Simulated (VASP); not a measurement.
# LuBi in VASP: further runs, part 2 of 2

VASP 6.6.1. Earlier steps stand in the parts before.

### 4 Single point, PBEsol (28.64 Å³/atom)

This run uses another cell than the first one, of 28.64 Å³/atom.

INCAR reads:

```
ALGO     = Normal         # electronic algorithm
EDIFF    = 1E-7           # SCF threshold, eV
ENCUT    = 520            # plane-wave cutoff, eV
GGA      = PS             # functional
ISIF     = 2              # what is computed and relaxed
ISMEAR   = 0              # smearing method
LASPH    = True           # aspherical terms in the spheres
LCHARG   = False          # write CHGCAR
LREAL    = False          # projectors in reciprocal space
LWAVE    = False          # write WAVECAR
NBANDS   = 27             # bands
NELM     = 80             # most SCF steps
PREC     = Accurate       # precision mode
SIGMA    = 0.05           # smearing width, eV
```

KPOINTS reads:

```
k-points
0
Gamma
  10 10 8
```

POSCAR reads:

```
LuBi
1.0
    4.1646501844      0.0000000000      0.0000000000
   -2.0823250922      3.6066928575      0.0000000000
    0.0000000000      0.0000000000      3.8137347982
Lu Bi
1 1
Direct
    0.0000000000      0.0000000000      0.0000000000
    0.6666666667      0.3333333333      0.5000000000
```

Potentials or basis: VASP PAW PBE potentials, release 64 (Lu, Bi_d).

The run is started by

```console
$ cat potpaw_PBE.64/Lu/POTCAR potpaw_PBE.64/Bi_d/POTCAR > POTCAR
$ mpirun -np 1 vasp_std > vasp.out
```

OUTCAR:

```text
EDIFF = 1E-7
   ENCUT = 520
   GGA = PS
   ISIF = 2
   ISMEAR = 0
   LASPH = True
   LREAL = False
   NELM = 80
   PREC = Accurate

 ion  position               nearest neighbor table
   1  0.000  0.000  0.000-   2 3.07   2 3.07   2 3.07   2 3.07   2 3.07   2 3.07
   2  0.667  0.333  0.500-   1 3.07   1 3.07   1 3.07   1 3.07   1 3.07   1 3.07

  LATTYP: Found a hexagonal cell.
 ALAT       =     4.1646501844
 C/A-ratio  =     0.9157395290

  Lattice vectors:

 A1 = (   4.1646501844,   0.0000000000,   0.0000000000)
 A2 = (  -2.0823250922,   3.6066928575,   0.0000000000)
 A3 = (   0.0000000000,   0.0000000000,   3.8137347982)

Analysis of symmetry for initial positions (statically):
=====================================================================
 Subroutine PRICEL returns:
 Original cell was already a primitive cell.

 Routine SETGRP: Setting up the symmetry group for a
 hexagonal supercell.

 Subroutine GETGRP returns: Found 12 space group operations
 (whereof 12 operations were pure point group operations)
 out of a pool of 24 trial point group operations.

The static configuration has the point symmetry D_3h.

Analysis of symmetry for dynamics (positions and initial velocities):
=====================================================================
 Subroutine PRICEL returns:
 Original cell was already a primitive cell.

 Routine SETGRP: Setting up the symmetry group for a
 hexagonal supercell.

 Subroutine GETGRP returns: Found 12 space group operations
 (whereof 12 operations were pure point group operations)
 out of a pool of 24 trial point group operations.

The dynamic configuration has the point symmetry D_3h.

 Subroutine INISYM returns: Found 12 space group operations
 (whereof 12 operations are pure point group operations),
 and found     1 'primitive' translations

----------------------------------------------------------------------------------------

                                     Primitive cell

  volume of cell :      57.2846

  direct lattice vectors                    reciprocal lattice vectors
     4.164650184  0.000000000  0.000000000     0.240116206  0.138631156  0.000000000
    -2.082325092  3.606692858  0.000000000     0.000000000  0.277262312  0.000000000
     0.000000000  0.000000000  3.813734798     0.000000000  0.000000000  0.262210157

  length of vectors
     4.164650184  4.164650184  3.813734798     0.277262312  0.277262312  0.262210157

  position of ions in fractional coordinates (direct lattice)
     0.000000000  0.000000000  0.000000000
     0.666666667  0.333333333  0.500000000

  ion indices of the primitive-cell ions
   primitive index   ion index
                 1           1
                 2           2

----------------------------------------------------------------------------------------

 KPOINTS: k-points

Automatic generation of k-mesh.
 Grid dimensions read from file:
 generate k-points for:   10   10    8

 Generating k-lattice:

  Cartesian coordinates                     Fractional coordinates (reciprocal lattice)
     0.024011621  0.013863116  0.000000000     0.100000000  0.000000000  0.000000000
     0.000000000  0.027726231  0.000000000     0.000000000  0.100000000  0.000000000
     0.000000000  0.000000000  0.032776270     0.000000000  0.000000000  0.125000000

  Length of vectors
     0.027726231  0.027726231  0.032776270

  Shift w.r.t. Gamma in fractional coordinates (k-lattice)
     0.000000000  0.000000000  0.000000000

 Subroutine IBZKPT returns following result:
 ===========================================

 Found     70 irreducible k-points:

 Following reciprocal coordinates:
            Coordinates               Weight
  0.000000  0.000000  0.000000      1.000000
  0.100000 -0.000000  0.000000      6.000000
  0.200000 -0.000000  0.000000      6.000000
  0.300000 -0.000000  0.000000      6.000000
  0.400000  0.000000  0.000000      6.000000
  0.500000 -0.000000  0.000000      3.000000
[... 16 lines left out ...]
  0.300000  0.100000  0.125000     24.000000
  0.400000  0.100000  0.125000     24.000000
 [... further k-points ...]
   k-points           NKPTS =     70   k-points in BZ     NKDIM =     70   number of bands    NBANDS=     27
   number of dos      NEDOS =    301   number of ions     NIONS =      2
   total plane-waves  NPLWV =  28672
   dimension x,y,z NGX =    32 NGY =   32 NGZ =   28
   dimension x,y,z NGXF=    64 NGYF=   64 NGZF=   56
   ions per type =               1   1
   NGX,Y,Z   is equivalent  to a cutoff of  12.77, 12.77, 12.21 a.u.
   NGXF,Y,Z  is equivalent  to a cutoff of  25.55, 25.55, 24.41 a.u.
 SYSTEM =  unknown system
   PREC   = accura    normal or accurate (medium, high low for compatibility)
   ISTART =      0    job   : 0-new  1-cont  2-samecut
   ICHARG =      2    charge: 1-file 2-atom 10-const
   ISPIN  =      1    spin polarized calculation?
   LNONCOLLINEAR =      F non collinear calculations
   LSORBIT =      F    spin-orbit coupling
   LASPH  =      T    aspherical Exc in radial PAW
   ENCUT  =  520.0 eV  38.22 Ry    6.18 a.u.   7.74  7.74  7.09*2*pi/ulx,y,z
   NELM   =     80;   NELMIN=  2; NELMDL= -5     # of ELM steps
   EDIFF  = 0.1E-06   stopping-criterion for ELM
   LREAL  =      F    real-space projection
   EDIFFG = 0.1E-05   stopping-criterion for IOM
   NSW    =      0    number of steps for IOM
   IBRION =     -1    ionic relax: 0-MD 1-quasi-New 2-CG
   NFREE  =      0    steps in history (QN), initial steepest desc. (CG)
   ISIF   =      2    stress and relaxation
   ISYM   =      2    0-nonsym 1-usesym 2-fastsym
   POTIM  = 0.5000    time-step for ionic-motion
   TEBEG  =    0.0;   TEEND  =   0.0 temperature during run
   PSTRESS=    0.0 pullay stress
   NELECT =      40.0000    total number of electrons
   NUPDOWN=      -1.0000    fix difference up-down
   EMIN   =  10.00;   EMAX   =-10.00  energy-range for DOS
   EFERMI =   0.00;   METHOD = LEGACY
   ISMEAR =     0;   SIGMA  =   0.05  broadening in eV -4-tet -1-fermi 0-gaus
   EFERMI_NEDOS =   21; number of points for ismear=-14 and -15
   IALGO  =     38    algorithm
   IMIX   =      4    mixing-type and parameters
     AMIX     =   0.40;   BMIX     =  1.00
     AMIX_MAG =   1.60;   BMIX_MAG =  1.00
  volume/ion in A,a.u.               =      28.64       193.29
  Fermi-wavevector in a.u.,A,eV,Ry     =   1.452386  2.744612 28.700477  2.109426
  Thomas-Fermi vector in A             =   2.569774
   LORBIT       =      0    0 simple, 1 ext, 2 COOP (PROOUT), +10 PAW based schemes
   GGA     = PS    functional components
   LHFCALC =     F    Hartree Fock is set to
   AEXX    =    0.0000 exact exchange contribution
   IVDW    =     0    specifies the selected vdW correction
   LEPSILON=     F    determine dielectric tensor
   LRPA    =     F    only Hartree local field effects (RPA)
 non-spin polarized calculation
 Gauss-broadening in eV      SIGMA  =   0.05
  energy-cutoff  :      520.00
  volume of cell :       57.28
 maximum number of plane-waves:      1564
 NGX is ok and might be reduce to    32
   NGX = 15   NGY = 15   NGZ = 15

 number of electron      39.9999987 magnetization

 Free energy of the ion-electron system (eV)
  ---------------------------------------------------
  ext. energy  EPLUGINS =         0.00000000
  ---------------------------------------------------
  free energy    TOTEN  =       -10.29327679 eV

  energy without entropy =      -10.29261538  energy(sigma->0) =      -10.29294608

 E-fermi :   5.3436     XC(G=0): -10.6797

 val. band max:        5.3257199544   @ k =   0.3000  -0.0000   0.0000
 cond. band min:       5.3552763208   @ k =   0.0000   0.0000   0.5000
 fundamental gap:      0.0295563665
 Fermi energy:         5.3435508907

 k-point     1 :       0.0000    0.0000    0.0000
  band No.  band energies     occupation
      1     -51.2910      2.00000
      2     -22.0092      2.00000
      3     -22.0092      2.00000
      4     -21.8345      2.00000
      5     -16.6689      2.00000
      6     -16.6443      2.00000
[... 19 lines left out ...]
     26       9.9545      0.00000
     27      11.9772      0.00000
[... 661 lines left out ...]
 k-point    24 :       0.4000    0.1000    0.1250
  band No.  band energies     occupation
      1     -51.2893      2.00000
      2     -22.0666      2.00000
      3     -22.0238      2.00000
      4     -21.8533      2.00000
      5     -16.6484      2.00000
      6     -16.6429      2.00000
[... 19 lines left out ...]
     26      11.8604      0.00000
     27      12.9691      0.00000

 [... further k-points ...]

------------------------ aborting loop because EDIFF is reached ----------------------------------------

  FORCE on cell =-STRESS in cart. coord.  units (eV):
  Direction    XX          YY          ZZ          XY          YZ          ZX
  --------------------------------------------------------------------------------------
  -------------------------------------------------------------------------------------
  Total        0.9437826      0.9437826      0.9536496     -0.0000000      0.0000000      0.0000000
  in kB       26.3963810     26.3963810     26.6723476     -0.0000000      0.0000000      0.0000000
  external PRESSURE =      26.4883698 kB  Pullay stress =       0.0000000 kB

 VOLUME and BASIS-vectors are now :
 -----------------------------------------------------------------------------
  energy-cutoff  :      520.00
  volume of cell :       57.28
      direct lattice vectors                 reciprocal lattice vectors
     4.164650184  0.000000000  0.000000000     0.240116206  0.138631156  0.000000000
    -2.082325092  3.606692858  0.000000000     0.000000000  0.277262312  0.000000000
     0.000000000  0.000000000  3.813734798     0.000000000  0.000000000  0.262210157

 POSITION                                       TOTAL-FORCE (eV/Angst)
 -----------------------------------------------------------------------------------
      0.00000      0.00000      0.00000         0.000000      0.000000      0.000000
      2.08233      1.20223      1.90687        -0.000000      0.000000      0.000000
 -----------------------------------------------------------------------------------
    total drift:                               -0.000001      0.000000      0.000000

  FREE ENERGIE OF THE ION-ELECTRON SYSTEM (eV)
  ---------------------------------------------------
  free  energy   TOTEN  =       -10.2932767883 eV

  energy  without entropy=      -10.2926153781  energy(sigma->0) =      -10.29294608
```

Run time: 34 s. Hardware: 1 thread of Intel Xeon 6975P-C (Granite Rapids), shared host; peak memory 0.26 GiB.

Results:

```yaml
Free_energy: -10.2933 eV
Pressure: 2.6 GPa
Band_gap_on_the_k_mesh: zero (bands 20 and 21 overlap by 0.27 eV)
```

Caveat: the PAW data sets were made with another functional, which shifts forces and pressure a little; spin-orbit coupling is left out, which moves the levels of the heavy elements.

### 5 The runs side by side

```csv
task,cell,cutoff (eV),gap on the mesh (eV),pressure (GPa)
relaxation of shape and atoms at fixed volume,"relaxed from a = 4.207, b = 4.207, c = 3.815 Å, angles 90.0, 90.0, 120.0°, 2 atoms, atomic positions A",600,none,1.4
single point,"a = 4.236, b = 4.236, c = 3.840 Å, angles 90.0, 90.0, 120.0°, 2 atoms, atomic positions B",520,none,0.2
single point,"a = 4.165, b = 4.165, c = 3.814 Å, angles 90.0, 90.0, 120.0°, 2 atoms, atomic positions A",520,none,2.6
```

Alike in all rows: level PBEsol; potentials or basis VASP PAW PBE potentials, release 64 (Lu, Bi_d); no spin polarisation; k mesh 10 × 10 × 8; smearing gaussian 0.05 eV.

Caveats: the PAW data sets were made with another functional, which shifts forces and pressure a little; spin-orbit coupling is left out, which moves the levels of the heavy elements.

Absolute energies hang on the potentials; compare differences alone.

The gap in the log of VASP goes by the Fermi energy; the results here count the filled bands.